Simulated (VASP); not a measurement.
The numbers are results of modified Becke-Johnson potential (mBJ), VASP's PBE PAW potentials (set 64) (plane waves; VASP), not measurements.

A VASP calculation is set up with these files.

File KPOINTS:
```
Regular mesh
0
G
4 6 6
```

**KPOINTS_OPT**
```
k-points along high-symmetry lines
15
Line-mode
Reciprocal
  0.000000   0.000000   0.000000 ! GAMMA
  0.500000   0.500000   0.000000 ! S

  0.000000   0.000000   0.000000 ! GAMMA
  0.000000   0.000000   0.500000 ! Z

  0.000000   0.000000   0.000000 ! GAMMA
  0.500000   0.000000   0.000000 ! X

  0.000000   0.000000   0.000000 ! GAMMA
  0.000000   0.500000   0.000000 ! Y

  0.000000   0.000000   0.000000 ! GAMMA
  0.500000   0.000000   0.500000 ! U

  0.000000   0.000000   0.000000 ! GAMMA
  0.000000   0.500000   0.500000 ! T

  0.500000   0.500000   0.000000 ! S
  0.500000   0.500000   0.500000 ! R

  0.000000   0.000000   0.500000 ! Z
  0.500000   0.500000   0.500000 ! R
```

### INCAR
```
! general
SYSTEM =Ge
PREC   =Accurate
ENCUT  =400
LREAL  =F
LASPH  =T

! electronic loop
EDIFF  =1E-6
NELM   =200
ALGO   =Normal
LMAXMIX=4
LMIXTAU=T

! smearing
ISMEAR =0
SIGMA  =0.05

! functional
METAGGA=MBJ

! ions
ISIF   =0

! output
LWAVE  =F
LCHARG =F
LORBIT =11
```

File POSCAR:
```
Ge
1
    5.4954824762     0.0000000000     0.0000000000
    0.0000000000     4.0321531400     0.0000000000
    0.0000000000     0.0000000000     4.0595205038
Ge
4
Direct
  0.0004684531   0.0000000000   0.0000000000
  0.2495315469   0.0000000000   0.5000000000
  0.5004684531   0.5000000000   0.5000000000
  0.7495315469   0.5000000000   0.0000000000
```

POTCAR, in this order: Ge_d (PBE.64 set). Program: vasp_std. Read from the step before: WAVECAR.

The resulting files:

**OUTCAR**
```
 ion  position               nearest neighbor table
   1  0.000  0.000  0.000-   4 2.44   4 2.44   2 2.45   2 2.45
   2  0.250  0.000  0.500-   3 2.44   3 2.44   1 2.45   1 2.45
   3  0.500  0.500  0.500-   2 2.44   2 2.44   4 2.45   4 2.45
   4  0.750  0.500  0.000-   1 2.44   1 2.44   3 2.45   3 2.45
  LATTYP: Found a simple orthorhombic cell.
 ALAT       =     4.0321531400
 B/A-ratio  =     1.0067872828
 C/A-ratio  =     1.3629151189
 Subroutine PRICEL returns following result:
  LATTYP: Found a body centered orthorhombic cell.
 ALAT       =     4.0321531400
 B/A-ratio  =     1.0067872828
 C/A-ratio  =     1.3629151189
 Subroutine GETGRP returns: Found  8 space group operations
The static configuration has the point symmetry C_2v.
 The point group associated with its full space group is D_2h.
The dynamic configuration has the point symmetry C_2v.
 Subroutine INISYM returns: Found  8 space group operations
 Subroutine IBZKPT returns following result:
 Found     48 irreducible k-points:

 Following reciprocal coordinates:
            Coordinates               Weight
  0.000000  0.000000  0.000000      1.000000
  0.250000  0.000000  0.000000      2.000000
  0.500000  0.000000  0.000000      1.000000
  0.000000  0.166667  0.000000      2.000000
  0.250000  0.166667  0.000000      4.000000
  0.500000  0.166667  0.000000      2.000000
  0.000000  0.333333  0.000000      2.000000
  0.250000  0.333333  0.000000      4.000000
  0.500000  0.333333  0.000000      2.000000
  0.000000  0.500000  0.000000      1.000000
  0.250000  0.500000  0.000000      2.000000
  0.500000  0.500000  0.000000      1.000000
  0.000000  0.000000  0.166667      2.000000
  0.250000  0.000000  0.166667      4.000000
  0.500000  0.000000  0.166667      2.000000
  0.000000  0.166667  0.166667      4.000000
  0.250000  0.166667  0.166667      8.000000
  0.500000  0.166667  0.166667      4.000000
  0.000000  0.333333  0.166667      4.000000
  0.250000  0.333333  0.166667      8.000000
  0.500000  0.333333  0.166667      4.000000
  0.000000  0.500000  0.166667      2.000000
  0.250000  0.500000  0.166667      4.000000
  0.500000  0.500000  0.166667      2.000000
  0.000000  0.000000  0.333333      2.000000
  0.250000  0.000000  0.333333      4.000000
  0.500000  0.000000  0.333333      2.000000
  0.000000  0.166667  0.333333      4.000000
  0.250000  0.166667  0.333333      8.000000
  0.500000  0.166667  0.333333      4.000000
  0.000000  0.333333  0.333333      4.000000
  0.250000  0.333333  0.333333      8.000000
  0.500000  0.333333  0.333333      4.000000
  0.000000  0.500000  0.333333      2.000000
  0.250000  0.500000  0.333333      4.000000
  0.500000  0.500000  0.333333      2.000000
  0.000000  0.000000  0.500000      1.000000
  0.250000  0.000000  0.500000      2.000000
  0.500000  0.000000  0.500000      1.000000
  0.000000  0.166667  0.500000      2.000000
   k-points           NKPTS =     48   k-points in BZ     NKDIM =     48   number of bands    NBANDS=     33
   number of dos      NEDOS =    301   number of ions     NIONS =      4
   total plane-waves  NPLWV =  28224
   dimension x,y,z NGX =    36 NGY =   28 NGZ =   28
   dimension x,y,z NGXF=    72 NGYF=   56 NGZF=   56
   ions per type =               4
   PREC   = accura    normal or accurate (medium, high low for compatibility)
   ISTART =      1    job   : 0-new  1-cont  2-samecut
   ICHARG =      0    charge: 1-file 2-atom 10-const
   ISPIN  =      1    spin polarized calculation?
   LNONCOLLINEAR =      F non collinear calculations
...
```

**OSZICAR**
```
       N       E                     dE             d eps       ncg     rms          rms(c)
DAV:   1     0.436742011890E+03    0.43674E+03   -0.68375E+00  3978   0.304E+01    0.252E+00
DAV:   2     0.436636744847E+03   -0.10527E+00   -0.28079E+00  3229   0.107E+01    0.199E+00
DAV:   3     0.437569834848E+03    0.93309E+00   -0.17764E-01  3875   0.413E+00    0.118E+00
DAV:   4     0.438732044641E+03    0.11622E+01   -0.32893E-01  3367   0.369E+00    0.327E-01
DAV:   5     0.438810951853E+03    0.78907E-01   -0.16451E-01  3317   0.332E+00    0.233E-01
DAV:   6     0.439015505190E+03    0.20455E+00   -0.13545E-02  3325   0.605E-01    0.822E-02
DAV:   7     0.439101456074E+03    0.85951E-01   -0.65909E-03  3407   0.433E-01    0.469E-02
DAV:   8     0.439131648974E+03    0.30193E-01   -0.32986E-03  3391   0.269E-01    0.283E-02
DAV:   9     0.439135484723E+03    0.38357E-02   -0.32749E-04  3995   0.214E-01    0.159E-02
DAV:  10     0.439148162501E+03    0.12678E-01   -0.15309E-04  3233   0.534E-02    0.567E-03
DAV:  11     0.439148503750E+03    0.34125E-03   -0.38466E-05  3078   0.460E-02    0.394E-03
DAV:  12     0.439149463227E+03    0.95948E-03   -0.46453E-06  2765   0.125E-02    0.287E-03
DAV:  13     0.439150430500E+03    0.96727E-03   -0.12368E-06  2311   0.102E-02    0.161E-03
DAV:  14     0.439149529111E+03   -0.90139E-03   -0.40494E-07  1777   0.425E-03    0.709E-04
DAV:  15     0.439149472056E+03   -0.57055E-04   -0.12302E-07  1711   0.415E-03    0.732E-04
DAV:  16     0.439148816314E+03   -0.65574E-03   -0.47137E-08  1652   0.153E-03    0.276E-04
DAV:  17     0.439148576200E+03   -0.24011E-03   -0.23677E-08  1625   0.133E-03    0.190E-04
DAV:  18     0.439148379295E+03   -0.19690E-03   -0.16615E-08  1626   0.857E-04    0.576E-05
DAV:  19     0.439148341311E+03   -0.37984E-04   -0.56196E-09  1624   0.628E-04    0.465E-05
DAV:  20     0.439148316005E+03   -0.25306E-04   -0.20306E-09  1626   0.346E-04    0.413E-05
DAV:  21     0.439148316639E+03    0.63400E-06   -0.68958E-10  1626   0.190E-04
   1 F= 0.43914832E+03 E0= 0.43914832E+03  d E =-.561160E-11
       N       E                     dE             ncg
       N       E                     dE             ncg
       N       E                     dE             ncg
```

### OUTCAR
```
------------------------ aborting loop because EDIFF is reached ----------------------------------------
  volume of cell :       89.95
      direct lattice vectors                 reciprocal lattice vectors
     5.495482476  0.000000000  0.000000000     0.181967644  0.000000000  0.000000000
     0.000000000  4.032153140  0.000000000     0.000000000  0.248006453  0.000000000
     0.000000000  0.000000000  4.059520504     0.000000000  0.000000000  0.246334511
 POSITION                                       TOTAL-FORCE (eV/Angst)
 -----------------------------------------------------------------------------------
      0.00257      0.00000      0.00000        -0.073969     -0.000000     -0.000000
      1.37130      0.00000      2.02976         0.073969     -0.000000      0.000000
      2.75032      2.01608      2.02976        -0.073969      0.000000     -0.000000
      4.11904      2.01608      0.00000         0.073969      0.000000      0.000000
 -----------------------------------------------------------------------------------
    total drift:                                0.000000     -0.000000     -0.000000
  FREE ENERGIE OF THE ION-ELECTRON SYSTEM (eV)
  ---------------------------------------------------
  free  energy   TOTEN  =       439.1483166392 eV

  energy  without entropy=      439.1483166393  energy(sigma->0) =      439.14831664

     CMBJ =    1.0000

     CMBJA=   -0.0120

     CMBJB=    1.0230

     CMBJE=    0.5000

    CMBJ =    1.2165

 total charge

# of ion       s       p       d       tot
------------------------------------------
    1        0.996   1.260  10.022  12.278
    2        0.996   1.260  10.022  12.278
    3        0.996   1.260  10.022  12.278
    4        0.996   1.260  10.022  12.278
--------------------------------------------------
tot          3.984   5.039  40.090  49.113
```
(Selected blocks of OUTCAR.)

OUTCAR:
```
 val. band max:        5.3233600369   @ k =   0.0000   0.0000   0.0000

 cond. band min:       5.7782083543   @ k =   0.5000   0.5000   0.0000


 Fermi energy:         5.5657017917

 k-point     1 :       0.0000    0.0000    0.0000
  band No.  band energies     occupation
      1     -20.0392      2.00000
      2     -20.0348      2.00000
      3     -20.0185      2.00000
      4     -20.0106      2.00000
      5     -20.0045      2.00000
      6     -19.9435      2.00000
      7     -19.9429      2.00000
      8     -19.9380      2.00000
      9     -19.9375      2.00000
     10     -19.8279      2.00000
     11     -19.8270      2.00000
     12     -19.7994      2.00000
     13     -19.7954      2.00000
     14     -19.7688      2.00000
     15     -19.7636      2.00000
     16     -19.7496      2.00000
     17     -19.7324      2.00000
     18     -19.7177      2.00000
     19     -19.7175      2.00000
     20     -19.7146      2.00000
     21      -7.5538      2.00000
     22      -3.5104      2.00000
     23      -3.4750      2.00000
     24       1.8639      2.00000
     25       1.9429      2.00000
     26       4.9652      2.00000
     27       5.0211      2.00000
     28       5.3234      2.00000
     29       5.9140      0.00000
     30       6.0773      0.00000
     31       6.1792      0.00000
     32       7.8190      0.00000
     33       7.9605      0.00000

 k-point     2 :       0.2500    0.0000    0.0000
  band No.  band energies     occupation
      1     -20.0354      2.00000
      2     -20.0308      2.00000
      3     -20.0168      2.00000
      4     -20.0153      2.00000
      5     -20.0095      2.00000
      6     -19.9795      2.00000
      7     -19.9344      2.00000
      8     -19.9285      2.00000
      9     -19.8849      2.00000
     10     -19.8711      2.00000
     11     -19.8456      2.00000
     12     -19.7847      2.00000
     13     -19.7787      2.00000
     14     -19.7607      2.00000
     15     -19.7563      2.00000
...
```

mBJ is a potential without an energy functional, so only the levels count.

The compound is Ge in the diamond structure. This cell is a strained (110) film, treated as a periodic crystal: it is orthorhombic (Imma), compressed in the plane to 5.495 Å along the cubic [001] axis.
